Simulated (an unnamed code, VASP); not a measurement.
# Cross-check of Sc3B between VASP and the unnamed code

Wanted: the spread between two codes on one cell, functional and k mesh. The cell is generated by rule, not measured, and may not be a known phase. The cell is taken from a series of runs on this material, whose earlier steps may have relaxed, scaled, displaced or heated it; both programs get it as it stands.

Main program and level: unnamed code; plane waves, with VASP 6.6.1 beside it; PBEsol.

The structure was built from a prototype and need not be the compound's stable phase.

**1. The starting structure**

Symmetry: Pm-3m, No. 221, cubic system. Conventional cell: a = 4.058 Å, b = 4.058 Å, c = 4.058 Å, α = 90.00°, β = 90.00°, γ = 90.00°. Nearest to Sc lie 4 B at 2.87 Å and 8 Sc at 2.87 Å. Nearest to B lie 12 Sc at 2.87 Å. Farther neighbours are not listed.

**2. The unnamed code: zone-centre phonons, PBEsol**

The unnamed code runs on its default PAW (the set named soft_2) files.

Second derivatives magnify differences that forces hide, and they need a tight electronic threshold.

input.yaml

```yaml
crystal:
  lattice:
    - [4.0584555828, 0.0, 0.0]
    - [0.0, 4.0584555828, 0.0]
    - [0.0, 0.0, 4.0584555828]
  atoms:
    - { symbol: Sc, position: [0.0, 0.5, 0.5] }
    - { symbol: Sc, position: [0.5, 0.0, 0.5] }
    - { symbol: Sc, position: [0.5, 0.5, 0.0] }
    - { symbol: B, position: [0.0, 0.0, 0.0] }
kpoints:
  mp_grid: { grid: [10, 10, 10] }
hamiltonian:
  xc: pbesol
scf:
  occupations: { method: methfessel_paxton, width: 0.15 }
output:
  eigenvalues: true
phonons:
  method: dfpt
```

Launch:

```sh
> dft run input.yaml --threads 8 --pin off --max-ram 14336MiB --backend cpu --events-out ev --progress --plain --runs-dir out
```

Numbers of over 12 decimals in the logs are rounded to 6 here.

The program printed:

```text
zone centre: on kpoints.mp_grid the ground state, and the responses unless they are solved on pairs of k-points, stand on 216 of the mesh's 1000 k-points, reduced under 8 symmetry operations, with k and −k counted as one. Each operation leaves every solved displacement unchanged or reverses it
Engine: dft, aarch64-unknown-linux-gnu
Pseudopotentials: kind: paw
Pseudopotential: Sc, paw, valence charge 11, recommended cutoff 420 eV (normal), Sc.paw
Pseudopotential: B, paw, valence charge 3, recommended cutoff 420 eV (normal), B.paw
Functional definition: PBEsol
  exchange = pbesol_x
  correlation = pbesol_c
Crystal: 4 atoms, lattice volume = 66.847 Å³
Basis set: ecut = 420 eV, 1309 PW (Γ), exchange–correlation on 60×60×60 points (8 copies of the dense FFT grid, shifted against one another)
Bands: 22, of which v1, the nominal top of the filled ones, is band 18 counted from 1 (17 counted from 0)
Symmetry: 48 space group operations
k-points: 216 of 1000 (irreducible under 8 space group operations)
Non-local potential: Sc, projectors of the file, l = 0: 3, l = 1: 2, l = 2: 3, l = 3: 1
Non-local potential: B, projectors of the file, l = 0: 2, l = 1: 2, l = 2: 1
PAW form: soft (Blöchl's): semilocal exchange-correlation on the pseudo side does not see the compensation charge
PAW frozen core: Sc, regenerated for the run's functional, and the local potential with it (the file was generated under x = pbe(κ = 0.804, μ = 0.219515), c = pbe(β = 0.066725))
PAW frozen core: B, regenerated for the run's functional, and the local potential with it (the file was generated under x = pbe(κ = 0.804, μ = 0.219515), c = pbe(β = 0.066725))
PAW one-centre angular grid: Sc, 590 points (default); XC on 64 Gauss nodes
PAW one-centre angular grid: B, 110 points (default); XC on 64 Gauss nodes
Initial density: superposition of atomic densities (neutral atoms: chi_scale 0, normalization atom), corrected by the library's trained network
Initial wavefunctions: pseudopotential atomic-orbital guess
Functional: x = pbesol(κ = 0.804, μ = 0.123457), c = pbesol(β = 0.046)
SCF iter   1: F=—  HF=-6485.977099 eV  |F-HF|=—  |Δ(HF+E_count)|=         —  Δρ=6.09e-3  dr2=3.47e-2  ethr=1.77e-3  ⟨swp⟩=3.9  Hψ=38174  notcnv=0
automatic band count: the SCF goes on with 26 bands, as 22 were too few: they end inside the smearing window of the response
preconditioner: auto → Kerker (q_TF=auto, 2.461 Å⁻¹)  [metal: Δε(μ)=0.017 eV  Ē_g=4.303 eV  σ=0.150 eV  W_gap=0.10  n_scr=18 (ndim 8)  ℏωp=15.7 eV  f_vac=0.000  D(μ)=5.45/eV (n_scr^D=80)]
SCF iter   2: F=—  HF=-6485.969331 eV  |F-HF|=—  |Δ(HF+E_count)|=   7.77e-3  S|Δr|=    0.00e0  Δρ=3.40e-3  dr2=1.13e-2  ethr=9.64e-5  ⟨swp⟩=1.0  Hψ=7350  notcnv=0
SCF iter   3: F=—  HF=-6485.966012 eV  |F-HF|=—  |Δ(HF+E_count)|=   3.32e-3  S|Δr|=    0.00e0  Δρ=5.87e-4  dr2=4.71e-4  ethr=3.13e-5  ⟨swp⟩=2.0  Hψ=6390  notcnv=0
SCF iter   4: F=—  HF=-6485.965861 eV  |F-HF|=—  |Δ(HF+E_count)|=   1.52e-4  S|Δr|=    0.00e0  Δρ=9.56e-5  dr2=8.13e-6  ethr=1.31e-6  ⟨swp⟩=2.1  Hψ=6182  notcnv=0
SCF iter   5: F=—  HF=-6485.965860 eV  |F-HF|=—  |Δ(HF+E_count)|=   9.86e-7  S|Δr|=    0.00e0  Δρ=2.49e-5  dr2=5.22e-7  ethr=2.26e-8  ⟨swp⟩=2.6  Hψ=8096  notcnv=0
SCF iter   6: F=—  HF=-6485.965860 eV  |F-HF|=—  |Δ(HF+E_count)|=   3.04e-7  S|Δr|=    0.00e0  Δρ=5.40e-6  dr2=2.43e-8  ethr=1.45e-9  ⟨swp⟩=2.0  Hψ=5928  notcnv=0
SCF iter   7: F=—  HF=-6485.965860 eV  |F-HF|=—  |Δ(HF+E_count)|=   3.04e-9  S|Δr|=    0.00e0  Δρ=7.99e-7  dr2=3.41e-10  ethr=6.74e-11  ⟨swp⟩=2.0  Hψ=6439  notcnv=0
SCF iter   8: F=-6485.965860 eV  HF=-6485.965860 eV  |F-HF|=0.00e0  |Δ(HF+E_count)|=  5.91e-11  S|Δr|=    0.00e0  Δρ=1.08e-7  dr2=5.75e-12  ethr=1.00e-12  ⟨swp⟩=5.8  Hψ=24789  notcnv=0
SCF 1 converged in 8 iterations: F = -6485.965860 eV  dr2 = 5.75e-12
  greatest PAW one-centre occupation: 0.998 electrons in one spin orbital (limit 2), on the Sc atom at site 2 (counted from 0), in its partial waves of l = 0
DFPT response loops at Γ: preconditioner auto → Kerker (q_TF=auto, 2.461 Å⁻¹) (partly filled bands, converged f_vac=0.000); β = 1.00, the filter's whole step (`scf.mixing.beta` (0.50) is not read by the response loops under this deck's `scf.mixing.preconditioner`; to damp them name `kerker` or `kerker_dos`, under which they read `scf.mixing.beta`, and type it under 1.00, their step now; both keys bind the ground state too); Broyden in place of MSR1
SCF converged after 8 iterations
Stability not checked: this state was not tested for a lower state beside it, because cold or Methfessel-Paxton smearing, or corrected tetrahedra, fill the levels in a way that the test cannot read (fill_not_monotonic; see scf.lower_state_search)
Free energy (F): -6485.965860 eV
Harris-Foulkes:  -6485.965860 eV  (|F-HF|=0.00e0)
Internal energy: -6485.961610 eV  (E = F + TS)
E sigma→0 (E₀):  -6485.964797 eV
Entropy (-TS):   -0.004250 eV (-1.063 meV/atom)
Fermi energy:    11.575212 eV
--- Per-component energies (eV) ---
  E_band       = -399.648511
  E_kinetic    = 833.396266
  E_local      = -2366.765213  (includes V_loc(G=0)·N_el)
  E_nonlocal   = 269.028789
  E_hartree    = 822.098575
  E_xc         = -343.067171
  E_vxc        = -425.371144  (∫ρ·V_xc dr)
  E_paw        = -2873.739182  (= ΣΔE_a)
  E_vpaw       = -354.134322  (= ΣTr[D̂ρ^β])
  E_aug_tail   = 0.000024  (compensation charges beyond the density's cutoff)
  E_ewald      = -2827.315484
  E_core_change = 0.401786  (= ΣΔE_core)
  E_smearing   = -0.004250  (= −TS)
  E_closure    = -0.000000  (closes the sum)
  Σ components = -6485.965860   (vs F -6485.965860, Δ=0.00e0)
--- Band table (eV; the first three rows and the last of 216) ---
  k-point 0: bands = [... 14 lower, 10.6359, 10.6359, 10.9213, 10.9213, 10.9213, 12.0238, 12.0238, 12.0238, ... 4 higher]
  k-point 1: bands = [... 14 lower, 10.3379, 10.7404, 10.8689, 10.8689, 10.9601, 12.0541, 12.0541, 12.1699, ... 4 higher]
  k-point 2: bands = [... 14 lower, 9.7362, 10.7297, 10.7297, 11.0400, 11.0688, 12.1794, 12.1794, 12.4797, ... 4 higher]
  k-point 215: bands = [... 14 lower, 10.1228, 10.1228, 10.4688, 10.4688, 10.4688, 12.9906, 13.1911, 13.1911, ... 4 higher]
--- Phonons (Γ-DFPT): 3 representative perturbations + reference, on 216 of 1000 k-points (Σ response iterations 9) ---
  k mesh reduced under 8 symmetry operations, with k and −k counted as one. Each operation leaves every solved displacement unchanged or reverses it
  ASR residual: 5.336e-5 → 0.000e0 eV/Å²; symmetrization residual: 1.429e-6 eV/Å²
  ASR residual per site (eV/Å²): 4.24e-5 4.24e-5 4.24e-5 5.34e-5
  Γ frequencies (cm⁻¹): 0.00 0.00 0.00 137.18 137.18 137.18 151.38 151.38 151.38 333.86 333.86 333.86
  non-analytic LO–TO correction: not included (Born effective charges unavailable; polar crystals: no LO–TO splitting at Γ)
```

Wall time 19 s (8 threads of Arm Neoverse V2, shared host); peak memory 1.5 GiB.

[end of part 1 of 2]

[Lines on the potential files, build, host, timing and source positions are cut from VASP's logs without a mark.]

[Logs are printed without paths, hosts, clocks, repeated set-up lines and the standing remarks that a program may print on its own settings, such as how far it seeks lower states.]

[Hosts, paths, dates, database ids (printed as entryN), source tags and the programs' standing remarks are cut or masked in the printed files.]

[VASP runs that did not converge can be left out without a line of their own.]
